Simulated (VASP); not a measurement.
# TiClF₃: training a force field on the fly

TiClF₃, molecule in box, 5 atoms in the cell. PBE, machine-learned force field trained on the fly; PAW potentials F, Ti, Cl (PBE set).

## Input

INCAR.step1:
```
SYSTEM = TiClF3
PREC     = Normal         ! precision mode
ENCUT    = 400            ! plane-wave cutoff, eV
EDIFF    = 1E-5           ! SCF threshold, eV
LREAL    = .FALSE.        ! projectors in reciprocal space
ALGO     = Fast           ! electronic algorithm
NELMIN   = 4            
NELM     = 100            ! most SCF steps
ISYM     = 0            
ISMEAR   = 0              ! smearing method
SIGMA    = 0.05           ! smearing width, eV
LWAVE    = .FALSE.        ! write WAVECAR
LCHARG   = .FALSE.        ! write CHGCAR
IBRION   = 0              ! ionic algorithm
ISIF     = 2              ! what is computed and relaxed
TEBEG    = 300          
POTIM    = 0.7            ! step
RANDOM_SEED= 541152 0 0   
MDALGO   = 1            
ANDERSEN_PROB= 0.1          
NSW      = 160            ! ionic steps
ML_LMLFF = .TRUE.       
ML_MODE  = train        
ML_CTIFOR= 1E-6         
ML_WTSIF = 1E-10        
ML_NMDINT= 1            
ML_ICRITERIA= 0             
```

INCAR.step2, as INCAR.step1 but for:
```
- TEBEG = 300
- RANDOM_SEED = 541152 0 0
- MDALGO = 1
- ANDERSEN_PROB = 0.1
- NSW = 160
- ML_CTIFOR = 1E-6
- ML_NMDINT = 1
- ML_ICRITERIA = 0
+ TEBEG = 180
+ RANDOM_SEED = 949835 0 0
+ MDALGO = 3
+ LANGEVIN_GAMMA = 10 10 10
+ NSW = 2500
+ TEEND = 375
+ ML_CTIFOR = 0.02
+ ML_NMDINT = 2
```

INCAR.step3:
```
SYSTEM = TiClF3
PREC     = Normal         ! precision mode
ENCUT    = 400            ! plane-wave cutoff, eV
EDIFF    = 1E-5           ! SCF threshold, eV
LREAL    = .FALSE.        ! projectors in reciprocal space
ALGO     = Fast           ! electronic algorithm
NELMIN   = 4            
NELM     = 100            ! most SCF steps
ISYM     = 0            
ISMEAR   = 0              ! smearing method
SIGMA    = 0.05           ! smearing width, eV
LWAVE    = .FALSE.        ! write WAVECAR
LCHARG   = .FALSE.        ! write CHGCAR
ML_LMLFF = .TRUE.       
ML_MODE  = refit         
```

INCAR.step4, as INCAR.step3 but for:
```
- EDIFF = 1E-5
- LREAL = .FALSE.
- ALGO = Fast
- NELMIN = 4
- NELM = 100
- ML_MODE = refit
+ ML_MODE = run
+ NWRITE = 2
+ IBRION = -1
+ NSW = 0
```

INCAR.step5:
```
SYSTEM = TiClF3
PREC     = Normal         ! precision mode
ENCUT    = 400            ! plane-wave cutoff, eV
EDIFF    = 1E-5           ! SCF threshold, eV
LREAL    = .FALSE.        ! projectors in reciprocal space
ALGO     = Fast           ! electronic algorithm
NELMIN   = 4            
NELM     = 100            ! most SCF steps
ISYM     = 0            
ISMEAR   = 0              ! smearing method
SIGMA    = 0.05           ! smearing width, eV
LWAVE    = .FALSE.        ! write WAVECAR
LCHARG   = .FALSE.        ! write CHGCAR
```

INCAR.step6:
```
SYSTEM = TiClF3
PREC     = Normal         ! precision mode
ENCUT    = 400            ! plane-wave cutoff, eV
ISYM     = 0            
ISMEAR   = 0              ! smearing method
SIGMA    = 0.05           ! smearing width, eV
LWAVE    = .FALSE.        ! write WAVECAR
LCHARG   = .FALSE.        ! write CHGCAR
ML_LMLFF = .TRUE.       
ML_MODE  = run          
NWRITE   = 0            
IBRION   = 2              ! ionic algorithm
NSW      = 300            ! ionic steps
EDIFFG   = -2E-4          ! ionic threshold
ISIF     = 2              ! what is computed and relaxed
```

INCAR.step9, as INCAR.step6 but for:
```
- IBRION = 2
- NSW = 300
- EDIFFG = -2E-4
- ISIF = 2
+ IBRION = 5
+ NFREE = 2
+ POTIM = 0.01
+ NSW = 1
```

KPOINTS:
```
k-points
0
Gamma
  1 1 1
```

POSCAR.step1:
```
TiClF3
1.0
    9.0000000000      0.0000000000      0.0000000000
    0.0000000000      9.5000000000      0.0000000000
    0.0000000000      0.0000000000      9.0000000000
F Ti Cl
3 1 1
Direct
    0.3594222200      0.4050105300      0.6534055500
    0.6405777800      0.3769789400      0.5154611100
    0.3778222200      0.3416000000      0.3465944500
    0.4591555500      0.4347263100      0.4912833300
    0.4587222200      0.6584000000      0.4397388900
```

Commands (each step's output is kept before the next begins):
```
cat potpaw_PBE.64/F/POTCAR potpaw_PBE.64/Ti/POTCAR potpaw_PBE.64/Cl/POTCAR > POTCAR
cp INCAR.step1 INCAR
cp POSCAR.step1 POSCAR
mpirun -np 4 vasp_gam > vasp.out
cp ML_ABN ../ML_AB
cp CONTCAR POSCAR
cp ../ML_AB ML_AB
cp INCAR.step2 INCAR
mpirun -np 4 vasp_gam > vasp.out
cp ML_ABN ../ML_AB
cp CONTCAR POSCAR
cp ../ML_AB ML_AB
cp INCAR.step3 INCAR
mpirun -np 4 vasp_gam > vasp.out
cp ML_FFN ../ML_FF
cp ../ML_FF ML_FF
rm ML_AB
cp INCAR.step4 INCAR
mpirun -np 4 vasp_gam > vasp.out
cp INCAR.step5 INCAR
mpirun -np 4 vasp_gam > vasp.out
cp INCAR.step6 INCAR
mpirun -np 4 vasp_gam > vasp.out
cp CONTCAR ../POSCAR.min
cp CONTCAR POSCAR
cp INCAR.step5 INCAR
mpirun -np 4 vasp_gam > vasp.out
cp INCAR.step4 INCAR
mpirun -np 4 vasp_gam > vasp.out
cp INCAR.step9 INCAR
mpirun -np 4 vasp_gam > vasp.out
# HESSEMAT: energy, positions and Cartesian Hessian from this step
cp HESSEMAT ../HESSEMAT
```

## Result

- Force error of the fit (eV/Å): 0.025
- Energy error of the fit (eV/atom): 0.0005
- DFT steps: 171

The training runs are MD at 180 to 375 K, 1.9 ps in all.

Between the relaxed minimum and a frame of the training run, the force field gives 0.181 eV and DFT 0.030 eV.

So the force field is off by 0.15 eV there.

ML_LOGFILE.step1:
```
# STATUS This line describes the overall status of each step.
# STATUS
# STATUS nstep ..... MD time step or input structure counter
# STATUS state ..... One-word description of step action
# STATUS             - "accurate"  (1) : Errors are low, force field is used
# STATUS             - "threshold" (2) : Errors exceeded threshold, structure is sampled from ab initio
# STATUS             - "learning"  (3) : Stored configurations are used for training force field
# STATUS             - "critical"  (4) : Errors are high, ab initio sampling and learning is enforced
# STATUS             - "predict"   (5) : Force field is used in prediction mode only, no error checking
# STATUS             - "predfast"  (6) : Prediction mode only, no error checking, no error estimates
# STATUS             - "interval"  (7) : Errors exceeded threshold, but too close to last sampling (ML_NMDINT)
# STATUS is ........ Integer representation of above one-word description (integer in parenthesis)
# STATUS doabin .... Perform ab initio calculation (T/F)
# STATUS iff ....... Force field available (T/F, False after startup hints to possible convergence problems)
[... 34 lines left out ...]
BEEF                  157   3.42108249E-06   2.14696414E-03   9.58102351E-04   1.00000000E-06   8.41879555E-02   5.23079243E-02
BEEF                  158   3.36032110E-06   2.11196008E-03   9.34272636E-04   1.00000000E-06   8.49578825E-02   5.29068344E-02
BEEF                  159   3.19451849E-06   2.00492695E-03   8.79952532E-04   1.00000000E-06   8.05197707E-02   5.10007950E-02
BEEF                  160   3.17083926E-06   2.00460543E-03   8.76585684E-04   1.00000000E-06   8.44260838E-02   5.25174772E-02
ERR                   157   4.86762776E-05   6.64370736E-03   5.16075392E+00
ERR                   158   5.34808475E-05   6.72985339E-03   5.11929841E+00
ERR                   159   4.69090156E-05   6.64141137E-03   5.21883407E+00
ERR                   160   5.39092215E-05   6.75256509E-03   5.11090703E+00
```

ML_LOGFILE.step2:
```
# STATUS This line describes the overall status of each step.
# STATUS
# STATUS nstep ..... MD time step or input structure counter
# STATUS state ..... One-word description of step action
# STATUS             - "accurate"  (1) : Errors are low, force field is used
# STATUS             - "threshold" (2) : Errors exceeded threshold, structure is sampled from ab initio
# STATUS             - "learning"  (3) : Stored configurations are used for training force field
# STATUS             - "critical"  (4) : Errors are high, ab initio sampling and learning is enforced
# STATUS             - "predict"   (5) : Force field is used in prediction mode only, no error checking
# STATUS             - "predfast"  (6) : Prediction mode only, no error checking, no error estimates
# STATUS             - "interval"  (7) : Errors exceeded threshold, but too close to last sampling (ML_NMDINT)
# STATUS is ........ Integer representation of above one-word description (integer in parenthesis)
# STATUS doabin .... Perform ab initio calculation (T/F)
# STATUS iff ....... Force field available (T/F, False after startup hints to possible convergence problems)
[... 32 lines left out ...]
SPRSC                1088       170       170 F         63        53 Ti        28        24 Cl        25        21
BEEF                 2497   3.19656004E-05   4.17579602E-03   2.16541054E-03   2.00000000E-02   4.78017575E-02   3.25789987E-02
BEEF                 2498   3.16133943E-05   4.17652512E-03   2.18141677E-03   2.00000000E-02   4.77941628E-02   3.26420313E-02
BEEF                 2499   3.12782179E-05   4.18994941E-03   2.19334669E-03   2.00000000E-02   4.77552551E-02   3.27051447E-02
BEEF                 2500   3.09941426E-05   4.22979719E-03   2.19604245E-03   2.00000000E-02   4.76961627E-02   3.27683700E-02
ERR                     0   5.41797518E-05   6.74349298E-03   5.10811981E+00
ERR                   622   9.31195846E-05   7.21616071E-03   5.27890095E+00
ERR                  1088   1.03328715E-04   7.53414431E-03   5.04654004E+00
```

ML_LOGFILE.step3:
```
# STATUS This line describes the overall status of each step.
# STATUS
# STATUS nstep ..... MD time step or input structure counter
# STATUS state ..... One-word description of step action
# STATUS             - "accurate"  (1) : Errors are low, force field is used
# STATUS             - "threshold" (2) : Errors exceeded threshold, structure is sampled from ab initio
# STATUS             - "learning"  (3) : Stored configurations are used for training force field
# STATUS             - "critical"  (4) : Errors are high, ab initio sampling and learning is enforced
# STATUS             - "predict"   (5) : Force field is used in prediction mode only, no error checking
# STATUS             - "predfast"  (6) : Prediction mode only, no error checking, no error estimates
# STATUS             - "interval"  (7) : Errors exceeded threshold, but too close to last sampling (ML_NMDINT)
# STATUS is ........ Integer representation of above one-word description (integer in parenthesis)
# STATUS doabin .... Perform ab initio calculation (T/F)
# STATUS iff ....... Force field available (T/F, False after startup hints to possible convergence problems)
[... 20 lines left out ...]
# BEEF bee_ave_stress ... Bayesian error estimate of stresses (average) (kB)
# BEEF              nstep       bee_energy    bee_max_force    bee_ave_force        threshold   bee_max_stress   bee_ave_stress
# BEEF                  2                3                4                5                6                7                8
# SPRSC This line shows the results of sparsification regarding the number
# SPRSC of reference structures and local reference configurations.
# SPRSC
STATUS                  0  learning  3      T      F         0         0
STATUS                  1  accurate  1      F      T         1         1
SPRSC                   0       170       170 F         53        53 Ti        24        24 Cl        21        21
ERR                     0   5.14950758E-04   2.52409343E-02   1.56367747E-01
```

Limits: the refit leaves out ML_WTSIF, which the training sets, so it also fits the stress of the vacuum and its force errors grow; set it there too.

VASP 6.6.1 took 211 s on 4 cores (AMD EPYC 9R45 (Zen 5)), a shared host.
